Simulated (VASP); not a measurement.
## SnI$_{2}$ in VASP 6.6.1, single-point calculation

INCAR

```
LREAL = .FALSE.
EDIFF = 1E-7
IBRION = -1
SIGMA = 0.02
ENCUT = 520
NSW = 0
ISMEAR = -1
NELMIN = 4
NBANDS = 21
ISIF = 2
LCHARG = .FALSE.
GGA = PE
LASPH = .TRUE.
PREC = Accurate
NELM = 120
LWAVE = .FALSE.
```

KPOINTS

```
KPOINTS created by Atomic Simulation Environment
0
Gamma
6 6 6
0 0 0
```

POSCAR

```
Sn I
 1.0000000000000000
     0.0000000000000000    3.9926904464000001    3.9926904464000001
     3.9926904464000001    0.0000000000000000    3.9926904464000001
     3.9926904464000001    3.9926904464000001    0.0000000000000000
 Sn  I
   1   2
Cartesian
  0.0000000000000000  0.0000000000000000  0.0000000000000000
  1.9963452232000001  1.9963452232000001  1.9963452232000001
  5.9890356695999998  5.9890356695999998  5.9890356695999998
```

The recommended PBE PAW datasets give the neutral cell 28 valence electrons.

Command

```
mpirun -np 1 vasp_std
```

How does this run end, and what does it give?

It converged. Results: gap between bands v and c on the k mesh 1.51 eV; least direct gap on the k mesh 1.65 eV; pressure -1.1 GPa. Band v is the last that the valence electrons fill when counted band by band, and c is the next.

OSZICAR

```
N       E                     dE             d eps       ncg     rms          rms(c)
DAV:   1     0.209374036059E+03    0.20937E+03   -0.12199E+04   672   0.128E+03
DAV:   2     0.151460921042E+02   -0.19423E+03   -0.18539E+03   733   0.314E+02
DAV:   3    -0.742793714294E+01   -0.22574E+02   -0.22249E+02   795   0.104E+02
DAV:   4    -0.833183037604E+01   -0.90389E+00   -0.90243E+00   800   0.231E+01
DAV:   5    -0.837142863136E+01   -0.39598E-01   -0.39597E-01   929   0.477E+00    0.345E+00
DAV:   6    -0.803291976485E+01    0.33851E+00   -0.70700E-01   797   0.434E+00    0.211E+00
DAV:   7    -0.801162233728E+01    0.21297E-01   -0.27736E-01   757   0.198E+00    0.106E+00
DAV:   8    -0.801516366223E+01   -0.35413E-02   -0.41864E-02   782   0.144E+00    0.269E-01
DAV:   9    -0.801444977958E+01    0.71388E-03   -0.11561E-02   787   0.611E-01    0.872E-02
DAV:  10    -0.801441232572E+01    0.37454E-04   -0.10922E-03   772   0.192E-01    0.541E-02
DAV:  11    -0.801446336554E+01   -0.51040E-04   -0.19454E-04   760   0.726E-02    0.183E-02
DAV:  12    -0.801446821786E+01   -0.48523E-05   -0.19547E-05   792   0.296E-02    0.176E-02
DAV:  13    -0.801446851758E+01   -0.29972E-06   -0.29592E-06   772   0.854E-03    0.679E-03
DAV:  14    -0.801446783838E+01    0.67920E-06   -0.21434E-06   782   0.109E-02    0.240E-03
DAV:  15    -0.801446776738E+01    0.71005E-07   -0.42525E-07   771   0.401E-03
   1 F= -.80144678E+01 E0= -.80144678E+01  d E =-.240333E-10
```

Standard output (part)

```
POSCAR found type information on POSCAR SnI
 POSCAR found :  2 types and       3 ions
 LDA part: xc-table for (Slater+PW92), standard interpolation
 POSCAR, INCAR and KPOINTS ok, starting setup
 WAVECAR not read
 entering main loop
```

On sound settings PBE gives a gap of 1.51 eV on its mesh and a pressure of -1.1 GPa for the intended cell.

The VASP run behind this (3 atoms in its input) took 42 s of wall time on one MPI rank of Intel Xeon Platinum 8488C. The host was shared with other jobs.
